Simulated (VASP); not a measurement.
Calculation: optB86b-vdW, VASP's PBE PAW potentials (set 64) (plane waves; VASP).

The input files of a VASP run:

INCAR:
```
PREC = Accurate
PARAM1 = 0.1234
LORBIT = 11
SIGMA = 0.05
PARAM2 = 1.0
EDIFF = 1E-7   ! SCF stop (eV)
LASPH = .True.   ! aspherical one-centre terms
AGGAC = 0.0
LUSE_VDW = .True.
ENCUT = 520   ! plane-wave cut-off (eV)
NELM = 100
ISMEAR = 0   ! Gaussian
GGA = MK
ALGO = Normal   ! blocked Davidson
SYSTEM = SrVO3
LREAL = .False.
LCHARG = .False.
LWAVE = .False.
LMAXMIX = 4
ICHARG = 11   ! fixed density
```

File KPOINTS:
```
k-points along high-symmetry lines
15
Line-mode
Reciprocal
  0.000000   0.000000   0.000000 ! GAMMA
  0.000000   0.500000   0.000000 ! X

  0.000000   0.500000   0.000000 ! X
  0.500000   0.500000   0.000000 ! M

  0.500000   0.500000   0.000000 ! M
  0.000000   0.000000   0.000000 ! GAMMA

  0.000000   0.000000   0.000000 ! GAMMA
  0.500000   0.500000   0.500000 ! R

  0.500000   0.500000   0.500000 ! R
  0.000000   0.500000   0.000000 ! X

  0.500000   0.500000   0.500000 ! R
  0.500000   0.500000   0.000000 ! M
```

**POSCAR**
```
SrVO3
1
    3.8353980226    -0.0000000000    -0.0000000000
   -0.0000000000     3.8353980226    -0.0000000000
    0.0000000000    -0.0000000000     3.8353980226
Sr V O
1 1 3
Direct
  0.0000000000   0.0000000000   0.0000000000
  0.5000000000   0.5000000000   0.5000000000
  0.5000000000   0.0000000000   0.5000000000
  0.0000000000   0.5000000000   0.5000000000
  0.5000000000   0.5000000000   0.0000000000
```

POTCAR, in this order: Sr_sv V_sv O (PBE.64 set). Program: vasp_std. Read from the step before: CHGCAR.

The run wrote:

### OUTCAR
```
 ion  position               nearest neighbor table
   1  0.000  0.000  0.000-   3 2.71   4 2.71   5 2.71   3 2.71   4 2.71   4 2.71   5 2.71   4 2.71
                             3 2.71   5 2.71   3 2.71   5 2.71   2 3.32   2 3.32   2 3.32   2 3.32
   2  0.500  0.500  0.500-   3 1.92   4 1.92   5 1.92   5 1.92   3 1.92   4 1.92   1 3.32   1 3.32
                             1 3.32   1 3.32   1 3.32   1 3.32   1 3.32   1 3.32
   3  0.500  0.000  0.500-   2 1.92   2 1.92   1 2.71   1 2.71   1 2.71   1 2.71
   4  0.000  0.500  0.500-   2 1.92   2 1.92   1 2.71   1 2.71   1 2.71   1 2.71
   5  0.500  0.500  0.000-   2 1.92   2 1.92   1 2.71   1 2.71   1 2.71   1 2.71
  LATTYP: Found a simple cubic cell.
 ALAT       =     3.8353980226
 Subroutine PRICEL returns:
 Original cell was already a primitive cell.
 Subroutine GETGRP returns: Found 48 space group operations
The static configuration has the point symmetry O_h .
The dynamic configuration has the point symmetry O_h .
 Subroutine INISYM returns: Found 48 space group operations
   k-points           NKPTS =     90   k-points in BZ     NKDIM =     90   number of bands    NBANDS=     24
   number of dos      NEDOS =    301   number of ions     NIONS =      5
   total plane-waves  NPLWV =  27000
   dimension x,y,z NGX =    30 NGY =   30 NGZ =   30
   dimension x,y,z NGXF=    60 NGYF=   60 NGZF=   60
   ions per type =               1   1   3
   PREC   = accura    normal or accurate (medium, high low for compatibility)
   ISTART =      0    job   : 0-new  1-cont  2-samecut
   ICHARG =     11    charge: 1-file 2-atom 10-const
   ISPIN  =      1    spin polarized calculation?
   LNONCOLLINEAR =      F non collinear calculations
   LSORBIT =      F    spin-orbit coupling
   INIWAV =      1    electr: 0-lowe 1-rand  2-diag
   ENCUT  =  520.0 eV  38.22 Ry    6.18 a.u.   7.13  7.13  7.13*2*pi/ulx,y,z
   NELM   =    100;   NELMIN=  2; NELMDL= -5     # of ELM steps
   EDIFF  = 0.1E-06   stopping-criterion for ELM
   LREAL  =      F    real-space projection
   NLSPLINE    = F    spline interpolate recip. space projectors
   LMAXMIX     =    4 max onsite mixed and CHGCAR
   VOSKOWN=      0    Vosko Wilk Nusair interpolation
   EDIFFG = 0.1E-05   stopping-criterion for IOM
   NSW    =      0    number of steps for IOM
   NBLOCK =      1;   KBLOCK =      1    inner block; outer block
   IBRION =     -1    ionic relax: 0-MD 1-quasi-New 2-CG
   NFREE  =      0    steps in history (QN), initial steepest desc. (CG)
   ISIF   =      2    stress and relaxation
   ISYM   =      2    0-nonsym 1-usesym 2-fastsym
   TEIN   =    0.0    initial temperature
   TEBEG  =    0.0;   TEEND  =   0.0 temperature during run
   SMASS  =  -3.00    Nose mass-parameter (am)
   PSTRESS=    0.0 pullay stress
   NELECT =      41.0000    total number of electrons
   EFERMI =   0.00;   METHOD = LEGACY
   ISMEAR =     0;   SIGMA  =   0.05  broadening in eV -4-tet -1-fermi 0-gaus
   IALGO  =     38    algorithm
   LDIAG  =      T    sub-space diagonalisation (order eigenvalues)
   IMIX   =      4    mixing-type and parameters
     AMIX     =   0.40;   BMIX     =  1.00
     AMIX_MAG =   1.60;   BMIX_MAG =  1.00
     AMIN     =   0.10
   GGA     = MK    functional components
   VOSKOWN =     0    Vosko Wilk Nusair interpolation
   LHFCALC =     F    Hartree Fock is set to
   LHFONE  =     F    Hartree Fock one center treatment
   AEXX    =    0.0000 exact exchange contribution
   LUSE_VDW   =     T    switch on vdW DFT
   IVDW    =     0    specifies the selected vdW correction
   LEPSILON=     F    determine dielectric tensor
   LRPA    =     F    only Hartree local field effects (RPA)
  energy-cutoff  :      520.00
  volume of cell :       56.42
      direct lattice vectors                 reciprocal lattice vectors
     3.835398023  0.000000000  0.000000000     0.260729133  0.000000000  0.000000000
     0.000000000  3.835398023  0.000000000     0.000000000  0.260729133  0.000000000
     0.000000000  0.000000000  3.835398023     0.000000000  0.000000000  0.260729133
 k-point     1 :   0.0000 0.0000 0.0000  plane waves:    1503
 k-point     2 :   0.0000 0.0357 0.0000  plane waves:    1515
 k-point     3 :   0.0000 0.0714 0.0000  plane waves:    1511
 k-point     4 :   0.0000 0.1071 0.0000  plane waves:    1507
...
```

### OSZICAR
```
       N       E                     dE             d eps       ncg     rms          rms(c)
DAV:   1     0.424167240429E+03    0.42417E+03   -0.24779E+04  4328   0.180E+03
DAV:   2    -0.574444537850E+00   -0.42474E+03   -0.41998E+03  5184   0.482E+02
DAV:   3    -0.282664695445E+02   -0.27692E+02   -0.26909E+02  5248   0.119E+02
DAV:   4    -0.290905722196E+02   -0.82410E+00   -0.82393E+00  6616   0.188E+01
DAV:   5    -0.291051630175E+02   -0.14591E-01   -0.14590E-01  5272   0.191E+00
DAV:   6    -0.291055984860E+02   -0.43547E-03   -0.43547E-03  5872   0.249E-01
DAV:   7    -0.291056050002E+02   -0.65142E-05   -0.65138E-05  5608   0.298E-02
DAV:   8    -0.291056051025E+02   -0.10228E-06   -0.10269E-06  4632   0.372E-03
DAV:   9    -0.291056051068E+02   -0.42510E-08   -0.36161E-08  3096   0.800E-04
   1 F= -.29105605E+02 E0= -.29104632E+02  d E =-.194617E-02
```

**OUTCAR**
```
 val. band max:        5.5378830486   @ k =   0.0714   0.0714   0.0714

 cond. band min:       5.5622829466   @ k =   0.0000   0.1071   0.0000



 k-point     1 :       0.0000    0.0000    0.0000
  band No.  band energies     occupation
      1     -59.4514      2.00000
      2     -33.4037      2.00000
      3     -33.4037      2.00000
      4     -33.4037      2.00000
      5     -28.2868      2.00000
      6     -13.4924      2.00000
      7     -12.2922      2.00000
      8     -12.2922      2.00000
      9     -10.3052      2.00000
     10     -10.3052      2.00000
     11     -10.3052      2.00000
     12       1.0229      2.00000
     13       1.0229      2.00000
     14       1.0229      2.00000
     15       2.9423      2.00000
     16       2.9423      2.00000
     17       2.9423      2.00000
     18       3.7961      2.00000
     19       3.7961      2.00000
     20       3.7961      2.00000
     21       5.2567      2.00000
     22       5.2567      2.00000
     23       5.2567      2.00000
     24       7.5273      0.00000

 k-point     2 :       0.0000    0.0357    0.0000
  band No.  band energies     occupation
      1     -59.4514      2.00000
      2     -33.4042      2.00000
      3     -33.4037      2.00000
      4     -33.4037      2.00000
      5     -28.2864      2.00000
      6     -13.4925      2.00000
      7     -12.2956      2.00000
      8     -12.2917      2.00000
      9     -10.3044      2.00000
     10     -10.3044      2.00000
     11     -10.2949      2.00000
     12       1.0038      2.00000
     13       1.0220      2.00000
     14       1.0220      2.00000
     15       2.9200      2.00000
     16       2.9200      2.00000
     17       2.9293      2.00000
     18       3.7480      2.00000
     19       3.7812      2.00000
     20       3.7812      2.00000
     21       5.2582      2.00000
     22       5.2956      2.00000
     23       5.2956      2.00000
     24       7.5277      0.00000

...
```

The density is held fixed in this step, so its total energy and stress have no physical meaning.

The compound is SrVO3 in the cubic perovskite structure. It was relaxed first. The run is not spin-polarised, so no magnetic state was tried. The electron count is odd and the run is not spin-polarised, which forces a metal. The "val. band max" and "cond. band min" in the output are only the nearest filled and empty levels at the sampled k-points, so the small space between them is no band gap. The occupations follow from a Fermi level set on these path points, not on a full mesh.
